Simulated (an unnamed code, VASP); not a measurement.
# Nb in two plane-wave programs, part 2 of 2

Wanted: the spread between two codes on one cell, functional and k mesh. The structure shown is the end of the unnamed-code relaxation below.

VASP 6.6.1 and the unnamed code.

So far. Step 3 (VASP: single point, PBEsol, pair 1): The run ends at a pressure of -0.40 GPa.

**6. VASP: single point, PBEsol, pair 2 (continued)**

Level of this step: PBEsol; plane waves and PAW (Nb_sv) (VASP).

Numbers of over 12 decimals in the logs are rounded to 6 here.

Parts of OUTCAR (step 6):

```text
  Total       -0.6271178     -0.6271178     -0.0771827      0.0000000      0.0000000      0.0000000
  in kB      -28.4203816    -28.4203816     -3.4978472      0.0000000      0.0000000      0.0000000
  external PRESSURE =     -20.1128701 kB  Pullay stress =       0.0000000 kB

 POSITION                                       TOTAL-FORCE (eV/Angst)
 -----------------------------------------------------------------------------------
      0.00000      0.00000      0.00000        -0.000000      0.000000      0.000000
      1.65266      1.65266      1.61799         0.000000     -0.000000     -0.000000
 -----------------------------------------------------------------------------------
    total drift:                                0.000000      0.000000     -0.000000

  FREE ENERGIE OF THE ION-ELECTRON SYSTEM (eV)
  ---------------------------------------------------
  free  energy   TOTEN  =       -21.9136557299 eV

  energy  without entropy=      -21.8910722192  energy(sigma->0) =      -21.90236397

[... 1 part as in an earlier step ...]

[... 2 further parts left out ...]
[key lines of the parts left out:]
E-fermi :  11.3033
```

The run ends at a pressure of -2.01 GPa.

**7. Differences**

The two programs side by side:

| quantity | unnamed code | VASP | difference |
| --- | --- | --- | --- |
| pressure (GPa) | -1.66 | -2.01 | +0.35 |

**8. The unnamed code: relaxation, PBEsol**

This run makes the geometry at which the two programs are then compared. The cell compared in this pair holds 34.00 Å³, against 35.35 Å³ for the pair before.

The structure compared here is the end of the unnamed-code relaxation.

Input file input.yaml:

```yaml
crystal:
  lattice:
    - [3.17440745, 0.0, 0.0]
    - [0.0, 3.17440745, 0.0]
    - [0.0, 0.0, 3.33149153]
  atoms:
    - { symbol: Nb, position: [0.0, 0.0, 0.0] }
    - { symbol: Nb, position: [0.5, 0.5, 0.5] }
kpoints:
  mp_grid: { grid: [13, 13, 13] }
scf:
  occupations: { method: fermi_dirac, width: 0.05 }
hamiltonian:
  xc: pbesol
  pseudopotentials: { kind: paw, paw: { folder: soft_1 }, xc_functional: pbe }
basis:
  ecutwfc: 600
output:
  forces: true
  stress: true
relax:
  f_tol: 0.005
  max_steps: 70
  cell: { stress_tol: 0.02, p_target: 0, fix: [a, b, alpha, beta, gamma] }
```

Command:

```bash
dft run input.yaml --threads 4 --pin off --max-ram 10240MiB --backend cpu --events-out ev --progress --plain --runs-dir out
```

The log of the run:

```text
[...]
Crystal: 2 atoms, lattice volume = 33.571 Å³
Basis set: ecut = 600 eV, 1117 PW (Γ), exchange–correlation on 54×54×54 points (8 copies of the dense FFT grid, shifted against one another)
Bands: 17, of which v1, the nominal top of the filled ones, is band 13 counted from 1 (12 counted from 0)
Symmetry: 32 space group operations
[...]
k-points: 196 of 2197
[...]
8.896893       0.000000       0.000000
        0.000000       8.896893       0.000000
        0.000000       0.000000      -0.015520
  P = ⅓ Tr σ = 5.9261 GPa (59.261 kbar)
--- Relaxed structure (4 steps of the walk, 3 accepted, 1 SCFs on fresh bases) ---
[...]
cell:  # Å, volume = 34.0042 Å³
    - [3.17440745, 0, 0.0]
    - [0, 3.17440745, 0.0]
    - [0.0, 0.0, 3.374486]
  atoms:
    - { symbol: Nb, position: [0.0, 0.0, 0.0] }
    - { symbol: Nb, position: [0.5, 0.5, 0.500000] }
[key lines of the parts left out:]
SCF converged after 7 iterations
Free energy (F): -8990.926895 eV
Fermi energy:    18.892614 eV
```

The job ended after 7.2 s (4 threads of Intel Xeon Platinum 8488C (Sapphire Rapids), shared host; peak memory 0.53 GiB).

**9. VASP: single point, PBEsol, pair 3**

The same cell, functional, mesh and smearing now go to VASP, with its own data sets.

Input file INCAR:

```
SYSTEM = Nb
PREC = Accurate
ENCUT = 500
EDIFF = 1E-06
NELM = 120
ISMEAR = -1
SIGMA = 0.05
LREAL = .FALSE.
ALGO = Normal
GGA = PS
NBANDS = 19
LASPH = .TRUE.
LORBIT = 11
LWAVE = .FALSE.
LCHARG = .FALSE.
ISIF = 2
GGA_COMPAT = .FALSE.
KPAR = 2
```

Input file POSCAR:

```
Nb
1.0
    3.1744074500      0.0000000000      0.0000000000
    0.0000000000      3.1744074500      0.0000000000
    0.0000000000      0.0000000000      3.3744860775
Nb
2
Direct
    0.0000000000      0.0000000000      0.0000000000
    0.5000000000      0.5000000000      0.5000000000
```

Input file KPOINTS:

```
Automatic mesh
0
Gamma
13 13 13
0 0 0
```

The projector-augmented-wave data sets are Nb_sv (PBE family, release 64).

Command:

```bash
mpirun -np 2 vasp_std
```

The log of the run:

```text
[... set-up lines as in an earlier step ...]
 entering main loop
       N       E                     dE             d eps       ncg     rms          rms(c)
DAV:   1     0.295730612422E+03    0.29573E+03   -0.14622E+04  7456   0.141E+03
DAV:   2    -0.297362767022E+01   -0.29870E+03   -0.29276E+03  8423   0.552E+02
DAV:   3    -0.219374210563E+02   -0.18964E+02   -0.18340E+02 14168   0.106E+02
DAV:   4    -0.227021744030E+02   -0.76475E+00   -0.75895E+00 10144   0.179E+01
[...]
DAV:  10    -0.218653637147E+02    0.27278E-04   -0.16040E-04 11847   0.140E-01    0.241E-02
DAV:  11    -0.218653676194E+02   -0.39047E-05   -0.10501E-05 10926   0.322E-02    0.560E-03
DAV:  12    -0.218653678039E+02   -0.18455E-06   -0.32567E-07  5405   0.585E-03
   1 F= -.21865368E+02 E0= -.21854428E+02  d E =-.218806E-01
```

From OUTCAR (step 9):

```text
  Total        1.8091995      1.8091995     -0.0819017      0.0000000      0.0000000      0.0000000
  in kB       85.2440480     85.2440480     -3.8589622      0.0000000      0.0000000      0.0000000
  external PRESSURE =      55.5430446 kB  Pullay stress =       0.0000000 kB

 POSITION                                       TOTAL-FORCE (eV/Angst)
 -----------------------------------------------------------------------------------
      0.00000      0.00000      0.00000        -0.000000      0.000000      0.000000
      1.58720      1.58720      1.68724         0.000000     -0.000000     -0.000000
 -----------------------------------------------------------------------------------
    total drift:                                0.000000      0.000000     -0.000000

  FREE ENERGIE OF THE ION-ELECTRON SYSTEM (eV)
  ---------------------------------------------------
  free  energy   TOTEN  =       -21.8653678039 eV

  energy  without entropy=      -21.8434872288  energy(sigma->0) =      -21.85442752

[... 1 part as in an earlier step ...]

[... 2 further parts left out ...]
[key lines of the parts left out:]
E-fermi :  11.8855
```

The run ends at a pressure of 5.55 GPa.

**10. Differences**

The two programs side by side:

```csv
quantity,unnamed code,VASP,difference
pressure (GPa),5.93,5.55,+0.37
```

**11. What came out**

```
difference in pressure (single point, PBEsol, pair 1) : 0.36 GPa
difference in pressure (single point, PBEsol, pair 2) : 0.35 GPa
difference in pressure (single point, PBEsol, pair 3) : 0.37 GPa
```

**Reading.** The difference in pressure is 0.37 GPa (single point, PBEsol, pair 3), within the 1 GPa picked in this series as the mark of a large difference. 4 further pairs of this series are not shown here. Such differences can come from data sets, numerical settings and the points named under the comparisons, not from the functional's error against experiment.

[Lines on the potential files, build, host, timing and source positions are cut from VASP's logs without a mark.]

[Logs are printed without paths, hosts, clocks, repeated set-up lines and the standing remarks that a program may print on its own settings, such as how far it seeks lower states.]

[Hosts, paths, dates, database ids (printed as entryN), source tags and the programs' standing remarks are cut or masked in the printed files.]

[VASP runs that did not converge can be left out without a line of their own.]
